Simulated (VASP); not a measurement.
# CrO2: structure and properties in VASP, part 9 of 13

Aim: relax CrO2, then compute properties on the relaxed cell. The start is a cell from a database of measured crystal structures.

VASP 6.6.1, plane waves and PAW; the level of theory is named at each step.

Still holding for the runs below: The magnetic order is the lowest of the few collinear ones that converged above; longer or canted patterns were not tried. The k-mesh is coarse for a metal.

So far. Step 9 (Second relaxation): It ends with a largest force of 0.002 eV/Å and a pressure of 0.06 GPa. The volume moved by under 0.01 %: the run met its threshold at the first step. Step 10 (Single point with fields (PBEsol + U)): In this run the pressure is 0.13 GPa, small enough to go on.

## 11. Band structure (PBEsol + U)

Level of this step: PBEsol, DFT+U (Cr d 4 eV), spin-polarised from a ferromagnetic start; plane waves and PAW (Cr_pv, O) (VASP).

Levels along the symmetry lines show where the bands peak and cross; KPOINTS_OPT computes them in the converged potential.

File INCAR:

```
SYSTEM = CrO2
PREC = Accurate
ENCUT = 520
EDIFF = 1E-06
NELM = 100
ISMEAR = 0
SIGMA = 0.05
LREAL = .FALSE.
ALGO = Normal
GGA = PS
NBANDS = 46
ISPIN = 2
MAGMOM = 2.41 2.41 -0.205 -0.205 -0.205 -0.205
LDAU = .TRUE.
LDAUTYPE = 2
LDAUL = 2 -1
LDAUU = 4 0
LDAUJ = 0 0
LDAUPRINT = 1
LASPH = .TRUE.
LMAXMIX = 4
LORBIT = 11
LWAVE = .FALSE.
LCHARG = .FALSE.
KPAR = 8
```

File POSCAR:

```
CrO2
1.0
    4.4237731179      0.0000000000      0.0000000000
    0.0000000000      4.4237731179      0.0000000000
    0.0000000000      0.0000000000      2.9489567287
Cr O
2 4
Direct
    0.0000000000      0.0000000000      0.0000000000
    0.5000000000      0.5000000000      0.5000000000
    0.3015531334      0.3015531334      0.0000000000
    0.1984468666      0.8015531334      0.5000000000
    0.6984468666      0.6984468666      0.0000000000
    0.8015531334      0.1984468666      0.5000000000
```

File KPOINTS:

```
Automatic mesh
0
Gamma
5 5 7
0 0 0
```

File KPOINTS_OPT:

```
Line mode
16
Line-mode
Reciprocal
  0.00000000   0.00000000   0.00000000 GAMMA
  0.00000000   0.50000000   0.00000000 X

  0.00000000   0.50000000   0.00000000 X
  0.50000000   0.50000000   0.00000000 M

  0.50000000   0.50000000   0.00000000 M
  0.00000000   0.00000000   0.00000000 GAMMA

  0.00000000   0.00000000   0.00000000 GAMMA
  0.00000000   0.00000000   0.50000000 Z

  0.00000000   0.00000000   0.50000000 Z
  0.00000000   0.50000000   0.50000000 R

  0.00000000   0.50000000   0.50000000 R
  0.50000000   0.50000000   0.50000000 A

  0.50000000   0.50000000   0.50000000 A
  0.00000000   0.00000000   0.50000000 Z

  0.00000000   0.50000000   0.00000000 X
  0.00000000   0.50000000   0.50000000 R

  0.50000000   0.50000000   0.00000000 M
  0.50000000   0.50000000   0.50000000 A
```

PAW data sets: Cr_pv and O (PBE family, release 64).

The run is started by

```sh
mpirun -np 8 vasp_std
```

What it wrote:

```text
[... set-up lines as in an earlier step ...]
 entering main loop
       N       E                     dE             d eps       ncg     rms          rms(c)
DAV:   1     0.565828113552E+03    0.56583E+03   -0.24122E+04  4424   0.117E+03
DAV:   2    -0.147340652121E+02   -0.58056E+03   -0.53327E+03  4470   0.381E+02
DAV:   3    -0.597153367052E+02   -0.44981E+02   -0.43888E+02  5156   0.117E+02
DAV:   4    -0.603460869398E+02   -0.63075E+00   -0.62804E+00  5248   0.143E+01
DAV:   5    -0.603506300561E+02   -0.45431E-02   -0.45422E-02  4722   0.127E+00    0.405E+01
DAV:   6    -0.517142985926E+02    0.86363E+01   -0.40511E+01  5188   0.660E+01    0.341E+01
DAV:   7    -0.472906338291E+02    0.44237E+01   -0.33021E+01  4656   0.539E+01    0.178E+01
DAV:   8    -0.465358748304E+02    0.75476E+00   -0.19972E+00  4698   0.105E+01    0.665E+00
DAV:   9    -0.464239257832E+02    0.11195E+00   -0.48822E-01  5076   0.869E+00    0.319E+00
DAV:  10    -0.464118389666E+02    0.12087E-01   -0.28730E-01  4682   0.409E+00    0.139E+00
DAV:  11    -0.464153720625E+02   -0.35331E-02   -0.13001E-02  4756   0.652E-01    0.741E-01
DAV:  12    -0.464153178115E+02    0.54251E-04   -0.17702E-03  4738   0.326E-01    0.281E-01
DAV:  13    -0.464156444527E+02   -0.32664E-03   -0.85268E-04  4800   0.189E-01    0.143E-01
DAV:  14    -0.464156930227E+02   -0.48570E-04   -0.11940E-04  4650   0.718E-02    0.921E-02
DAV:  15    -0.464157499920E+02   -0.56969E-04   -0.14155E-04  5152   0.781E-02    0.380E-02
DAV:  16    -0.464157597230E+02   -0.97310E-05   -0.30060E-05  4776   0.298E-02    0.247E-02
DAV:  17    -0.464157629805E+02   -0.32575E-05   -0.17728E-05  4816   0.392E-02    0.942E-03
DAV:  18    -0.464157636345E+02   -0.65396E-06   -0.28145E-06  3904   0.871E-03
   1 F= -.46415764E+02 E0= -.46415527E+02  d E =-.473949E-03  mag=     4.0000
 Start KPOINTS_OPT (optional k-point list driver)
k-point batch [1-24\144]
       N       E                     dE             ncg
DAV:   1     0.195892470149E+04   -0.12673E+05     4416
DAV:   2    -0.111296809249E+05   -0.13089E+05     4456
DAV:   3    -0.121233746496E+05   -0.99369E+03     5430
DAV:   4    -0.121375540306E+05   -0.14179E+02     4928
DAV:   5    -0.121376388901E+05   -0.84859E-01     4734
DAV:   6    -0.121376402709E+05   -0.13809E-02     4962
DAV:   7    -0.121376403072E+05   -0.36271E-04     3836
DAV:   8    -0.121376403082E+05   -0.99905E-06     3588
[...]
k-point batch [121-144\144]
       N       E                     dE             ncg
DAV:   1     0.184054718814E+04   -0.38871E+05     4424
DAV:   2    -0.111827083107E+05   -0.13023E+05     4516
DAV:   3    -0.121758822220E+05   -0.99317E+03     5556
DAV:   4    -0.121898404984E+05   -0.13958E+02     4756
DAV:   5    -0.121899203435E+05   -0.79845E-01     4580
DAV:   6    -0.121899215376E+05   -0.11941E-02     4718
DAV:   7    -0.121899215668E+05   -0.29166E-04     3646
DAV:   8    -0.121899215675E+05   -0.73843E-06     3214
```

Wall time 39 s (8 MPI ranks of AMD EPYC 9R45, shared host); peak memory 2.6 GiB; 4.1 min of CPU time.

From OUTCAR (step 11):

```text
   k-points           NKPTS =     24   k-points in BZ     NKDIM =     24   number of bands    NBANDS=     46

   NELECT =      48.0000    total number of electrons

atom =   1  type =  1  l = 2

 onsite density matrix

spin component  1

spin component  2

 occupancies and eigenvectors

  o =  0.0581  v =  0.0000  0.0000  0.0000  0.0000  0.0000 -0.5486 -0.0000 -0.8361  0.0000  0.0000      0.0000  0.0000  0.0000  0.0000  0.0000  0.0000  0.0000  0.0000  0.0000  0.0000
  o =  0.0808  v =  0.0000  0.0000  0.0000  0.0000  0.0000  0.0000  0.7071  0.0000  0.7071  0.0000      0.0000  0.0000  0.0000  0.0000  0.0000  0.0000  0.0000  0.0000  0.0000  0.0000
  o =  0.0963  v =  0.0000  0.0000  0.0000  0.0000  0.0000 -0.0000  0.0000 -0.0000  0.0000 -1.0000      0.0000  0.0000  0.0000  0.0000  0.0000  0.0000  0.0000  0.0000  0.0000  0.0000
  o =  0.2866  v =  0.0000  0.0000  0.0000  0.0000  0.0000  0.0000  0.7071  0.0000 -0.7071  0.0000      0.0000  0.0000  0.0000  0.0000  0.0000  0.0000  0.0000  0.0000  0.0000  0.0000
  o =  0.3029  v =  0.0000  0.0000  0.0000  0.0000  0.0000 -0.8361 -0.0000  0.5486  0.0000  0.0000      0.0000  0.0000  0.0000  0.0000  0.0000  0.0000  0.0000  0.0000  0.0000  0.0000
  o =  0.3959  v =  0.0000 -0.7071 -0.0000  0.7071  0.0000  0.0000  0.0000  0.0000  0.0000  0.0000      0.0000  0.0000  0.0000  0.0000  0.0000  0.0000  0.0000  0.0000  0.0000  0.0000
  o =  0.4394  v = -0.8254 -0.0000  0.5645  0.0000 -0.0000  0.0000  0.0000  0.0000  0.0000  0.0000      0.0000  0.0000  0.0000  0.0000  0.0000  0.0000  0.0000  0.0000  0.0000  0.0000
  o =  0.5205  v = -0.0000 -0.0000  0.0000 -0.0000  1.0000  0.0000  0.0000  0.0000  0.0000  0.0000      0.0000  0.0000  0.0000  0.0000  0.0000  0.0000  0.0000  0.0000  0.0000  0.0000
  o =  0.8724  v = -0.0000 -0.7071 -0.0000 -0.7071 -0.0000  0.0000  0.0000  0.0000  0.0000  0.0000      0.0000  0.0000  0.0000  0.0000  0.0000  0.0000  0.0000  0.0000  0.0000  0.0000
  o =  0.9515  v = -0.5645  0.0000 -0.8254  0.0000 -0.0000  0.0000  0.0000  0.0000  0.0000  0.0000      0.0000  0.0000  0.0000  0.0000  0.0000  0.0000  0.0000  0.0000  0.0000  0.0000

atom =   2  type =  1  l = 2

 onsite density matrix

spin component  1

  0.6026  0.0000 -0.2386  0.0000  0.0000
  0.0000  0.6341  0.0000 -0.2382  0.0000
 -0.2386  0.0000  0.7883  0.0000 -0.0000
  0.0000 -0.2382  0.0000  0.6341  0.0000
  0.0000  0.0000 -0.0000  0.0000  0.5205

spin component  2

  0.2292  0.0000  0.1122  0.0000 -0.0000
  0.0000  0.1837  0.0000  0.1029  0.0000
  0.1122  0.0000  0.1318  0.0000 -0.0000
  0.0000  0.1029  0.0000  0.1837  0.0000
 -0.0000  0.0000 -0.0000  0.0000  0.0963

 occupancies and eigenvectors

  o =  0.0581  v =  0.0000  0.0000  0.0000  0.0000  0.0000 -0.5486  0.0000  0.8361 -0.0000  0.0000      0.0000  0.0000  0.0000  0.0000  0.0000  0.0000  0.0000  0.0000  0.0000  0.0000
  o =  0.0808  v =  0.0000  0.0000  0.0000  0.0000  0.0000 -0.0000 -0.7071  0.0000  0.7071 -0.0000      0.0000  0.0000  0.0000  0.0000  0.0000  0.0000  0.0000  0.0000  0.0000  0.0000
  o =  0.0963  v =  0.0000  0.0000  0.0000  0.0000  0.0000 -0.0000  0.0000  0.0000 -0.0000 -1.0000      0.0000  0.0000  0.0000  0.0000  0.0000  0.0000  0.0000  0.0000  0.0000  0.0000
  o =  0.2866  v =  0.0000  0.0000  0.0000  0.0000  0.0000 -0.0000 -0.7071 -0.0000 -0.7071  0.0000      0.0000  0.0000  0.0000  0.0000  0.0000  0.0000  0.0000  0.0000  0.0000  0.0000
  o =  0.3029  v =  0.0000  0.0000  0.0000  0.0000  0.0000 -0.8361  0.0000 -0.5486  0.0000  0.0000      0.0000  0.0000  0.0000  0.0000  0.0000  0.0000  0.0000  0.0000  0.0000  0.0000
  o =  0.3959  v =  0.0000 -0.7071  0.0000 -0.7071  0.0000  0.0000  0.0000  0.0000  0.0000  0.0000      0.0000  0.0000  0.0000  0.0000  0.0000  0.0000  0.0000  0.0000  0.0000  0.0000
  o =  0.4394  v = -0.8254 -0.0000 -0.5645 -0.0000 -0.0000  0.0000  0.0000  0.0000  0.0000  0.0000      0.0000  0.0000  0.0000  0.0000  0.0000  0.0000  0.0000  0.0000  0.0000  0.0000
  o =  0.5205  v =  0.0000  0.0000  0.0000 -0.0000 -1.0000  0.0000  0.0000  0.0000  0.0000  0.0000      0.0000  0.0000  0.0000  0.0000  0.0000  0.0000  0.0000  0.0000  0.0000  0.0000
  o =  0.8724  v = -0.0000 -0.7071  0.0000  0.7071 -0.0000  0.0000  0.0000  0.0000  0.0000  0.0000      0.0000  0.0000  0.0000  0.0000  0.0000  0.0000  0.0000  0.0000  0.0000  0.0000
  o =  0.9515  v = -0.5645  0.0000  0.8254 -0.0000 -0.0000  0.0000  0.0000  0.0000  0.0000  0.0000      0.0000  0.0000  0.0000  0.0000  0.0000  0.0000  0.0000  0.0000  0.0000  0.0000

 E-fermi :   5.0520

 spin component 1
 k-point     1 :       0.0000    0.0000    0.0000
  band No.  band energies     occupation
    ...
     22       2.9311      1.00000
     23       3.8475      1.00000
     24       3.9692      1.00000
     25       4.4850      1.00000
     26       4.4850      1.00000
     27       5.0723      0.28298
     28       6.4096      0.00000
     29       6.4960      0.00000
     30       9.1374      0.00000
     31       9.1374      0.00000
    ...

 k-point     2 :       0.2000    0.0000    0.0000
  band No.  band energies     occupation
    ...
     23       3.3980      1.00000
     24       4.1771      1.00000
     25       4.2354      1.00000
     26       4.6578      1.00000
     27       4.9608      0.99503
     28       6.2461      0.00000
     29       7.1343      0.00000
     30       9.0341      0.00000
     31       9.0680      0.00000
     32       9.7317      0.00000
    ...

  Total        0.0397043      0.0397043      0.0402057     -0.0000000      0.0000000      0.0000000
  in kB        1.1022858      1.1022858      1.1162053     -0.0000000      0.0000000      0.0000000
  external PRESSURE =       1.1069256 kB  Pullay stress =       0.0000000 kB

 POSITION                                       TOTAL-FORCE (eV/Angst)
 -----------------------------------------------------------------------------------
      0.00000      0.00000      0.00000         0.000000      0.000000      0.000000
      2.21189      2.21189      1.47448         0.000000      0.000000      0.000000
      1.33400      1.33400      0.00000        -0.001514     -0.001514     -0.000000
      0.87788      3.54589      1.47448         0.001514     -0.001514     -0.000000
      3.08977      3.08977      0.00000         0.001514      0.001514      0.000000
      3.54589      0.87788      1.47448        -0.001514      0.001514      0.000000
 -----------------------------------------------------------------------------------
    total drift:                                0.000000      0.000000      0.000000

  FREE ENERGIE OF THE ION-ELECTRON SYSTEM (eV)
  ---------------------------------------------------
  free  energy   TOTEN  =       -46.4157636345 eV

  energy  without entropy=      -46.4152896852  energy(sigma->0) =      -46.41552666

[... 12 parts as in an earlier step ...]

[... 12 further parts left out ...]
```

Numbers from this step:

```
bands    : 46
pressure : 0.1107 GPa
```

Spin up. The electronic bands at the labelled points (eV, zero at the Fermi level; # counts the bands kept):

```tsv
point	#13	#14	#15	#16	#17	#18	#19	#20
Γ	-1.20	-1.08	-0.57	-0.57	0.02	1.36	1.44	4.09
0.47 of the way	-1.59	-0.94	-0.77	-0.40	-0.08	1.14	2.26	3.95
X	-0.91	-0.91	-0.80	-0.80	0.52	0.52	3.75	3.75
0.53 of the way	-1.41	-1.41	-1.24	-1.24	0.98	0.98	3.35	3.35
M	-2.00	-2.00	-1.55	-1.55	1.20	1.20	3.02	3.02
0.47 of the way	-2.03	-1.57	-0.77	-0.71	0.57	1.16	2.57	3.83
Γ	-1.20	-1.08	-0.57	-0.57	0.02	1.36	1.44	4.09
0.53 of the way	-1.62	-1.46	-0.33	0.06	0.06	1.01	2.11	3.35
Z	-2.04	-2.04	0.28	0.28	0.38	0.38	2.83	2.83
0.53 of the way	-1.98	-1.98	-0.45	-0.45	0.75	0.75	2.21	2.21
R	-1.72	-1.72	-1.24	-1.24	0.87	0.87	1.98	1.98
0.47 of the way	-1.67	-1.67	-0.92	-0.92	0.66	0.66	2.34	2.34
A	-1.52	-1.52	-0.29	-0.29	0.16	0.16	3.27	3.27
0.47 of the way	-2.00	-1.93	-0.90	0.00	0.19	0.87	1.95	3.26
Z	-2.04	-2.04	0.28	0.28	0.38	0.38	2.83	2.83
jump to X	-0.91	-0.91	-0.80	-0.80	0.52	0.52	3.75	3.75
0.47 of the way	-0.84	-0.84	-0.55	-0.55	0.49	0.49	2.64	2.64
R	-1.72	-1.72	-1.24	-1.24	0.87	0.87	1.98	1.98
jump to M	-2.00	-2.00	-1.55	-1.55	1.20	1.20	3.02	3.02
0.53 of the way	-1.79	-1.79	-0.98	-0.98	0.69	0.69	3.40	3.40
A	-1.52	-1.52	-0.29	-0.29	0.16	0.16	3.27	3.27
```

Of the projections kept (Cr, O), the largest for each band there; the rest of the weight can lie on other orbitals:

```tsv
point	#13	#14	#15	#16	#17	#18	#19	#20
Γ	Cr 0.99	O 0.95	O 0.98	O 0.98	O 0.99	Cr 0.78	Cr 0.91	Cr 0.63
X	O 0.91	O 0.91	Cr 0.51	Cr 0.51	Cr 0.72	Cr 0.72	Cr 0.67	Cr 0.67
M	O 0.90	O 0.90	O 0.91	O 0.91	Cr 0.55	Cr 0.55	Cr 0.79	Cr 0.79
Γ	Cr 0.99	O 0.95	O 0.98	O 0.98	O 0.99	Cr 0.78	Cr 0.91	Cr 0.63
Z	Cr 0.91	Cr 0.91	Cr 0.67	Cr 0.67	O 0.52	O 0.52	Cr 0.79	Cr 0.79
R	Cr 0.91	Cr 0.91	O 0.99	O 0.99	Cr 0.57	Cr 0.57	Cr 0.89	Cr 0.89
```

Spin down. The electronic bands at the labelled points (eV, zero at the Fermi level; v1 is the highest filled band, c1 the lowest empty one):

```tsv
point	v4	v3	v2	v1	c1	c2	c3	c4
Γ	-1.31	-1.00	-1.00	-0.58	2.67	2.68	2.86	3.13
0.47 of the way	-1.82	-1.63	-1.33	-0.81	2.87	2.97	3.26	3.36
X	-2.37	-2.37	-1.36	-1.36	3.25	3.25	3.63	3.63
0.53 of the way	-2.26	-2.26	-1.72	-1.72	2.94	2.94	3.41	3.41
M	-2.17	-2.17	-1.83	-1.83	2.61	2.61	3.15	3.15
0.47 of the way	-2.48	-1.88	-1.63	-1.12	2.69	3.14	3.28	3.31
Γ	-1.31	-1.00	-1.00	-0.58	2.67	2.68	2.86	3.13
0.53 of the way	-2.65	-1.96	-1.96	-1.34	2.69	3.12	3.61	3.61
Z	-3.12	-3.12	-2.11	-2.11	3.28	3.28	3.88	3.88
0.53 of the way	-2.45	-2.45	-2.17	-2.17	2.85	2.85	3.82	3.82
R	-2.50	-2.50	-1.70	-1.70	2.47	2.47	3.77	3.77
0.47 of the way	-2.17	-2.17	-1.49	-1.49	2.65	2.65	3.88	3.88
A	-1.90	-1.90	-1.21	-1.21	2.93	2.93	3.82	3.82
0.47 of the way	-2.46	-2.02	-1.89	-1.76	2.63	3.08	3.64	3.77
Z	-3.12	-3.12	-2.11	-2.11	3.28	3.28	3.88	3.88
jump to X	-2.37	-2.37	-1.36	-1.36	3.25	3.25	3.63	3.63
0.47 of the way	-2.51	-2.51	-1.39	-1.39	3.07	3.07	3.81	3.81
R	-2.50	-2.50	-1.70	-1.70	2.47	2.47	3.77	3.77
jump to M	-2.17	-2.17	-1.83	-1.83	2.61	2.61	3.15	3.15
0.53 of the way	-2.21	-2.21	-1.96	-1.96	3.36	3.36	3.44	3.44
A	-1.90	-1.90	-1.21	-1.21	2.93	2.93	3.82	3.82
```

Of the projections kept (Cr, O), the largest for each band there; the rest of the weight can lie on other orbitals:

```tsv
point	v4	v3	v2	v1	c1	c2	c3	c4
Γ	O 0.95	O 0.98	O 0.98	O 1.00	Cr 1.00	Cr 1.00	Cr 0.95	Cr 0.99
X	O 0.84	O 0.84	O 0.97	O 0.97	Cr 0.94	Cr 0.94	Cr 0.90	Cr 0.90
M	O 0.91	O 0.91	O 0.92	O 0.92	Cr 0.98	Cr 0.98	Cr 0.99	Cr 0.99
Γ	O 0.95	O 0.98	O 0.98	O 1.00	Cr 1.00	Cr 1.00	Cr 0.95	Cr 0.99
Z	O 0.86	O 0.86	O 0.89	O 0.89	Cr 0.89	Cr 0.89	Cr 0.97	Cr 0.97
R	O 0.78	O 0.78	O 0.99	O 0.99	Cr 0.99	Cr 0.99	Cr 0.92	Cr 0.92
```

There is no gap at this level.

Spin up: of the bands kept, 3 cross the Fermi level on this path. Spin down: On this path the gap is indirect, 3.04 eV, with the valence top at Γ and the conduction bottom at R. The least direct gap is 3.25 eV.

[end of part 9 of 13]

[Lines on the potential files, build, host, timing and source positions are cut from VASP's logs without a mark.]

[Logs are printed without paths, hosts, clocks, repeated set-up lines and the standing remarks that a program may print on its own settings, such as how far it seeks lower states.]

[Hosts, paths, dates, database ids (printed as entryN), source tags and the programs' standing remarks are cut or masked in the printed files.]

[A measured line is paired with the nearest computed mode of its activity, which favours agreement.]

[In band tables of VASP the shares of atoms and orbitals are scaled to a sum of 1 inside the atoms' spheres.]
